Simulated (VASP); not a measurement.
# CoRe (Pm-3m) in VASP: single point with PBE

Aim: the single point of CoRe with PBE.

Everything below comes from runs of VASP 6.6.1. Logs are shortened: lines on timing, memory, paths and dates and some standing lists are left out, and cuts for length are marked.

## (1) The cell of the first run

It takes space group Pm-3m (No. 221, cubic). The conventional cell has a = 2.936 Å, b = 2.936 Å, c = 2.936 Å, α = 90.00°, β = 90.00°, γ = 90.00°. Within 3.4 Å of Co (site symmetry m-3m) lie 8 Re at 2.54 Å and 6 Co at 2.94 Å. Re (site symmetry m-3m) has 8 Co at 2.54 Å and 6 Re at 2.94 Å within 3.4 Å.

## (2) Single point, PBE

File POSCAR:

```
CoRe
1.0
    2.9356760000      0.0000000000      0.0000000000
    0.0000000000      2.9356760000      0.0000000000
    0.0000000000      0.0000000000      2.9356760000
Co Re
1 1
Direct
    0.0000000000      0.0000000000      0.0000000000
    0.5000000000      0.5000000000      0.5000000000
```

File INCAR.step1:

```
SYSTEM = CoRe
PREC = Accurate
ENCUT = 520
EDIFF = 1E-6
ISMEAR = -1
SIGMA = 0.0425
LREAL = .False.
LASPH = .True.
NELM = 120
ALGO = Normal
ISIF = 2
LWAVE = .False.
LCHARG = .True.
LMAXMIX = 4
GGA = PE
NBANDS = 15
GGA_COMPAT = .False.
NEDOS = 2001
LORBIT = 11
```

File KPOINTS.step1:

```
Automatic mesh
0
Gamma
  11 11 11
  0 0 0
```

File INCAR.step2:

```
SYSTEM = CoRe
PREC = Accurate
ENCUT = 520
EDIFF = 1E-6
ISMEAR = -5
SIGMA = 0.0425
LREAL = .False.
LASPH = .True.
NELM = 120
ALGO = Normal
ISIF = 2
LWAVE = .False.
LCHARG = .False.
LMAXMIX = 4
GGA = PE
LORBIT = 10
NEDOS = 2001
ICHARG = 11
GGA_COMPAT = .False.
```

File KPOINTS.step2:

```
Automatic mesh
0
Gamma
  17 17 17
  0 0 0
```

Potentials or basis: VASP PAW PBE potentials, release 64 (Co, Re).

Launch:

```console
> cat potpaw_PBE.64/Co/POTCAR potpaw_PBE.64/Re/POTCAR > POTCAR
> cp INCAR.step1 INCAR
> cp KPOINTS.step1 KPOINTS
> mpirun -np 1 vasp_std > vasp.out
> cp INCAR.step2 INCAR
> cp KPOINTS.step2 KPOINTS
> mpirun -np 1 vasp_std > vasp.out
```

OUTCAR:

```text
SYSTEM = CoRe
   PREC = Accurate
   ENCUT = 520
   EDIFF = 1E-6
   ISMEAR = -5
   LREAL = .False.
   LASPH = .True.
   NELM = 120
   ISIF = 2
   GGA = PE
   LORBIT = 10
   ICHARG = 11

 ion  position               nearest neighbor table
   1  0.000  0.000  0.000-   2 2.54   2 2.54   2 2.54   2 2.54   2 2.54   2 2.54   2 2.54   2 2.54

   2  0.500  0.500  0.500-   1 2.54   1 2.54   1 2.54   1 2.54   1 2.54   1 2.54   1 2.54   1 2.54

  LATTYP: Found a simple cubic cell.
 ALAT       =     2.9356760000

  Lattice vectors:

 A1 = (   2.9356760000,   0.0000000000,   0.0000000000)
 A2 = (   0.0000000000,   2.9356760000,   0.0000000000)
 A3 = (   0.0000000000,   0.0000000000,   2.9356760000)

Analysis of symmetry for initial positions (statically):
=====================================================================
 Subroutine PRICEL returns:
 Original cell was already a primitive cell.

 Routine SETGRP: Setting up the symmetry group for a
 simple cubic supercell.

 Subroutine GETGRP returns: Found 48 space group operations
 (whereof 48 operations were pure point group operations)
 out of a pool of 48 trial point group operations.

The static configuration has the point symmetry O_h .

Analysis of symmetry for dynamics (positions and initial velocities):
=====================================================================
 Subroutine PRICEL returns:
 Original cell was already a primitive cell.

 Routine SETGRP: Setting up the symmetry group for a
 simple cubic supercell.

 Subroutine GETGRP returns: Found 48 space group operations
 (whereof 48 operations were pure point group operations)
 out of a pool of 48 trial point group operations.

The dynamic configuration has the point symmetry O_h .

 Subroutine INISYM returns: Found 48 space group operations
 (whereof 48 operations are pure point group operations),
 and found     1 'primitive' translations

----------------------------------------------------------------------------------------

                                     Primitive cell

  volume of cell :      25.3002

  direct lattice vectors                    reciprocal lattice vectors
     2.935676000  0.000000000  0.000000000     0.340637046  0.000000000  0.000000000
     0.000000000  2.935676000  0.000000000     0.000000000  0.340637046  0.000000000
     0.000000000  0.000000000  2.935676000     0.000000000  0.000000000  0.340637046

  length of vectors
     2.935676000  2.935676000  2.935676000     0.340637046  0.340637046  0.340637046

  position of ions in fractional coordinates (direct lattice)
     0.000000000  0.000000000  0.000000000
     0.500000000  0.500000000  0.500000000

  ion indices of the primitive-cell ions
   primitive index   ion index
                 1           1
                 2           2

----------------------------------------------------------------------------------------

 KPOINTS: Automatic mesh

Automatic generation of k-mesh.
 Grid dimensions read from file:
 generate k-points for:   17   17   17

 Generating k-lattice:

  Cartesian coordinates                     Fractional coordinates (reciprocal lattice)
     0.020037473  0.000000000  0.000000000     0.058823529  0.000000000  0.000000000
     0.000000000  0.020037473  0.000000000     0.000000000  0.058823529  0.000000000
     0.000000000  0.000000000  0.020037473     0.000000000  0.000000000  0.058823529

  Length of vectors
     0.020037473  0.020037473  0.020037473

  Shift w.r.t. Gamma in fractional coordinates (k-lattice)
     0.000000000  0.000000000  0.000000000

 TETIRR: Found   2433 inequivalent tetrahedra from    29478

 Subroutine IBZKPT returns following result:
 ===========================================

 Found    165 irreducible k-points:

 Following reciprocal coordinates:
            Coordinates               Weight
  0.000000  0.000000  0.000000      1.000000
  0.058824  0.000000  0.000000      6.000000
  0.117647  0.000000  0.000000      6.000000
  0.176471  0.000000  0.000000      6.000000
  0.235294  0.000000  0.000000      6.000000
  0.294118  0.000000  0.000000      6.000000
[... 16 lines left out ...]
  0.411765  0.117647  0.000000     24.000000
  0.470588  0.117647  0.000000     24.000000
 [... further k-points ...]
   k-points           NKPTS =    165   k-points in BZ     NKDIM =    165   number of bands    NBANDS=     12
   number of dos      NEDOS =   2001   number of ions     NIONS =      2
   total plane-waves  NPLWV =  13824
   dimension x,y,z NGX =    24 NGY =   24 NGZ =   24
   dimension x,y,z NGXF=    48 NGYF=   48 NGZF=   48
   ions per type =               1   1
   NGX,Y,Z   is equivalent  to a cutoff of  13.59, 13.59, 13.59 a.u.
   NGXF,Y,Z  is equivalent  to a cutoff of  27.18, 27.18, 27.18 a.u.
 SYSTEM =  CoRe
   PREC   = accura    normal or accurate (medium, high low for compatibility)
   ISTART =      0    job   : 0-new  1-cont  2-samecut
   ICHARG =     11    charge: 1-file 2-atom 10-const
   ISPIN  =      1    spin polarized calculation?
   LNONCOLLINEAR =      F non collinear calculations
   LSORBIT =      F    spin-orbit coupling
   LASPH  =      T    aspherical Exc in radial PAW
   ENCUT  =  520.0 eV  38.22 Ry    6.18 a.u.   5.46  5.46  5.46*2*pi/ulx,y,z
   NELM   =    120;   NELMIN=  2; NELMDL=  0     # of ELM steps
   EDIFF  = 0.1E-05   stopping-criterion for ELM
   LREAL  =      F    real-space projection
   EDIFFG = 0.1E-04   stopping-criterion for IOM
   NSW    =      0    number of steps for IOM
   IBRION =     -1    ionic relax: 0-MD 1-quasi-New 2-CG
   NFREE  =      0    steps in history (QN), initial steepest desc. (CG)
   ISIF   =      2    stress and relaxation
   ISYM   =      2    0-nonsym 1-usesym 2-fastsym
   POTIM  = 0.5000    time-step for ionic-motion
   TEBEG  =    0.0;   TEEND  =   0.0 temperature during run
   PSTRESS=    0.0 pullay stress
   NELECT =      16.0000    total number of electrons
   NUPDOWN=      -1.0000    fix difference up-down
   EMIN   =  10.00;   EMAX   =-10.00  energy-range for DOS
   EFERMI =   0.00;   METHOD = LEGACY
   ISMEAR =    -5;   SIGMA  =   0.04  broadening in eV -4-tet -1-fermi 0-gaus
   EFERMI_NEDOS =   21; number of points for ismear=-14 and -15
   IALGO  =     38    algorithm
   IMIX   =      4    mixing-type and parameters
     AMIX     =   0.40;   BMIX     =  1.00
     AMIX_MAG =   1.60;   BMIX_MAG =  1.00
  volume/ion in A,a.u.               =      12.65        85.37
  Fermi-wavevector in a.u.,A,eV,Ry     =   1.405206  2.655455 26.866122  1.974604
  Thomas-Fermi vector in A             =   2.527691
   LORBIT       =     10    0 simple, 1 ext, 2 COOP (PROOUT), +10 PAW based schemes
   GGA     = PE    functional components
   LHFCALC =     F    Hartree Fock is set to
   AEXX    =    0.0000 exact exchange contribution
   IVDW    =     0    specifies the selected vdW correction
   LEPSILON=     F    determine dielectric tensor
   LRPA    =     F    only Hartree local field effects (RPA)
 non-spin polarized calculation
 Fermi weights with tetrahedron method with Bloechl corrections
  energy-cutoff  :      520.00
  volume of cell :       25.30
 maximum number of plane-waves:       707
 NGX is ok and might be reduce to    24

 number of electron      16.0000009 magnetization

 Free energy of the ion-electron system (eV)
  ---------------------------------------------------
  ext. energy  EPLUGINS =         0.00000000
  ---------------------------------------------------
  free energy    TOTEN  =       -18.68878123 eV

  energy without entropy =      -18.68878123  energy(sigma->0) =      -18.68878123

 E-fermi :   9.2432     XC(G=0): -13.6689

 val. band max:        9.3153652219   @ k =   0.2941   0.0000   0.0000
 cond. band min:       9.2167202231   @ k =   0.0588   0.0588   0.0588
 fundamental gap:     -0.0986449988
 Fermi energy:         9.2432017185

 k-point     1 :       0.0000    0.0000    0.0000
  band No.  band energies     occupation
      1      -0.5022      2.00000
      2       3.6386      2.00000
      3       3.6386      2.00000
      4       7.1861      2.00000
      5       7.1861      2.00000
      6       7.1861      2.00000
      7       9.2585      1.71826
      8       9.2585      0.06920
      9      11.7255      0.00000
     10      11.7255      0.00000
     11      11.7255      0.00000
     12      18.1825      0.00000

 k-point     2 :       0.0588    0.0000    0.0000
  band No.  band energies     occupation
      1      -0.4205      2.00000
      2       3.6780      2.00000
      3       3.6954      2.00000
      4       7.1833      2.00000
      5       7.1833      2.00000
      6       7.2096      2.00000
      7       9.2054      2.00634
      8       9.2797     -0.03619
      9      11.5501      0.00000
     10      11.5501      0.00000
     11      11.6947      0.00000
     12      17.8629      0.00000

 k-point     3 :       0.1176    0.0000    0.0000
  band No.  band energies     occupation
      1      -0.1802      2.00000
      2       3.7953      2.00000
      3       3.8589      2.00000
      4       7.1774      2.00000
      5       7.1774      2.00000
      6       7.2786      2.00000
      7       9.0485      2.00000
      8       9.3401     -0.04392
      9      11.0991      0.00000
     10      11.0991      0.00000
     11      11.6048      0.00000
     12      17.0176      0.00000
[... 286 lines left out ...]
 k-point    23 :       0.4118    0.1176    0.0000
  band No.  band energies     occupation
      1       2.7242      2.00000
      2       4.7649      2.00000
      3       5.5059      2.00000
      4       6.7918      2.00000
      5       6.9321      2.00000
      6       7.5351      2.00000
      7       7.8997      2.00000
      8       8.4300      2.00000
      9       9.0776      1.85724
     10       9.6780      0.00000
     11      10.9329      0.00000
     12      13.2946      0.00000

 k-point    24 :       0.4706    0.1176    0.0000
  band No.  band energies     occupation
      1       3.1172      2.00000
      2       4.6422      2.00000
      3       5.7890      2.00000
      4       6.5830      2.00000
      5       7.0708      2.00000
      6       7.2949      2.00000
      7       7.8513      2.00000
      8       8.3627      2.00000
      9       9.1379      1.69705
     10       9.6428      0.00000
     11      10.8236      0.00000
     12      13.0755      0.00000

 [... further k-points ...]

------------------------ aborting loop because EDIFF is reached ----------------------------------------

  FORCE on cell =-STRESS in cart. coord.  units (eV):
  Direction    XX          YY          ZZ          XY          YZ          ZX
  --------------------------------------------------------------------------------------
  -------------------------------------------------------------------------------------
  Total       -0.3344745     -0.3344745     -0.3344745     -0.0000000      0.0000000      0.0000000
  in kB      -21.1811368    -21.1811368    -21.1811368     -0.0000000      0.0000000      0.0000000
  external PRESSURE =     -21.1811368 kB  Pullay stress =       0.0000000 kB

 VOLUME and BASIS-vectors are now :
 -----------------------------------------------------------------------------
  energy-cutoff  :      520.00
  volume of cell :       25.30
      direct lattice vectors                 reciprocal lattice vectors
     2.935676000  0.000000000  0.000000000     0.340637046  0.000000000  0.000000000
     0.000000000  2.935676000  0.000000000     0.000000000  0.340637046  0.000000000
     0.000000000  0.000000000  2.935676000     0.000000000  0.000000000  0.340637046

 POSITION                                       TOTAL-FORCE (eV/Angst)
 -----------------------------------------------------------------------------------
      0.00000      0.00000      0.00000         0.000000      0.000000      0.000000
      1.46784      1.46784      1.46784         0.000000      0.000000      0.000000
 -----------------------------------------------------------------------------------
    total drift:                               -0.000000     -0.000000     -0.000000

  FREE ENERGIE OF THE ION-ELECTRON SYSTEM (eV)
  ---------------------------------------------------
  free  energy   TOTEN  =       -18.6887812261 eV

  energy  without entropy=      -18.6887812261  energy(sigma->0) =      -18.68878123

 total charge

# of ion       s       p       d       tot
------------------------------------------
    1        0.514   0.602   7.363   8.479
    2        0.614   0.608   4.756   5.977
--------------------------------------------------
tot          1.128   1.210  12.119  14.456
```

Run time: 42 s. Hardware: 1 thread of Intel Xeon 8481C, shared host; peak memory 0.19 GiB.

Results:

```
Valence electrons inside the program's atomic spheres : Co 8.48; Re 5.98
```

Caveat: spin-orbit coupling is left out, which moves the levels of the heavy elements; the run has no spin polarisation.
